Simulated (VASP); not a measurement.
# SiHBr: screened Coulomb integrals of an active space by constrained RPA: how much room the molecule needs

SiHBr, molecule in box, 3 atoms in the cell. PBE, constrained RPA for the effective Coulomb interaction; PAW potentials Si_GW, Br_GW, H_GW (PBE set).

| Room added around the molecule (Å) | Empty bands asked for | Screened Coulomb integral, mean over all pairs of target states (eV) | Bare Coulomb integral, mean over all pairs (eV) | Screened exchange between different states, mean (eV) | Bare exchange between different states, mean (eV) | Time (s) |
|---|---|---|---|---|---|---|
| 5 | 87 | 6.30 | 8.91 | 0.37 | 0.64 | 18 |
| 7 | 192 | 6.79 | 8.54 | 0.38 | 0.67 | 43 |
| 9 | 360 | 6.89 | 8.40 | 0.38 | 0.67 | 135 |
| 11 | 604 | 6.92 | 8.33 | 0.38 | 0.67 | 343 |

## Input of the first row

INCAR.step1:
```
SYSTEM = SiHBr
ALGO = Normal
EDIFF = 1E-7
ENCUT = 420
GGA = PE
ISMEAR = -1
LASPH = .True.
LCHARG = .False.
LWAVE = .True.
NELM = 150
PREC = Accurate
SIGMA = 0.02
```

INCAR.step2, as INCAR.step1 but for:
```
- NELM = 150
+ LOPTICS = .True.
+ NBANDS = 93
+ NELM = 40
+ NELMIN = 12
```

INCAR.step3:
```
SYSTEM = SiHBr
ALGO = CRPA
ENCUT = 420
ENCUTGW = 80
GGA = PE
ISMEAR = -1
LASPH = .True.
LCHARG = .False.
LOCALIZED_BASIS = BLOCH
LWAVE = .False.
NBANDS = 96
NCRPA_BANDS = 6 7
NTARGET_STATES = 6 7
PREC = Accurate
PRECFOCK = Fast
SIGMA = 0.02
```

KPOINTS:
```
k-points
0
Gamma
  1 1 1
```

POSCAR:
```
SiHBr
1.0
    7.0700000000      0.0000000000      0.0000000000
    0.0000000000      6.5100000000      0.0000000000
    0.0000000000      0.0000000000      6.2800000000
Si Br H
1 1 1
Direct
    0.3682319600      0.6159907800      0.4303343900
    0.6462517700      0.5974961500      0.6019108300
    0.3537482300      0.3840092200      0.3980891700
```

Commands (each step's output is kept before the next begins):
```
cat potpaw_PBE.64/Si_GW/POTCAR potpaw_PBE.64/Br_GW/POTCAR potpaw_PBE.64/H_GW/POTCAR > POTCAR
cp INCAR.step1 INCAR
mpirun -np 8 vasp_std > vasp.out
cp INCAR.step2 INCAR
mpirun -np 8 vasp_std > vasp.out
cp INCAR.step3 INCAR
mpirun -np 8 vasp_std > vasp.out
```

VASP 6.6.1 took 18 s on 8 cores (Intel Xeon Platinum 8259CL @ 2.50GHz (Skylake/Cascade Lake)), a shared host.
